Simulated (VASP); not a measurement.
A cell of Pt (fcc) near equilibrium:

```yaml
crystal:
  lattice:
    - [0.00000, 1.98298, 1.98298]
    - [1.98298, 0.00000, 1.98298]
    - [1.98298, 1.98298, 0.00000]
  atoms:
    - { symbol: Pt, position: [0.00000, 0.00000, 0.00000] }
```

These are PBE GGA, VASP's PBE PAW potentials (set 64) (plane waves; VASP) values and carry that method's errors.

```tsv
run	ΔE (meV/atom)	σxx	σyy	σzz	largest shear component, with its sign (GPa)	largest force (eV/Å)
as it is	0.0	0.08	0.08	0.08	0.00	0.000
after one change	1.5	2.88	2.28	2.88	0.00	0.000
```
Stress is in GPa, positive when the cell is compressed.

### Question
Which change was made?
A. biaxial strain of -0.5 % in the xz plane
B. uniaxial strain of -1.5 % along z
C. isotropic strain of -1.5 %
D. biaxial strain of +1.0 % in the yz plane

### Answer
A, biaxial strain of -0.5 % in the xz plane

The compound is Pt in the fcc structure.
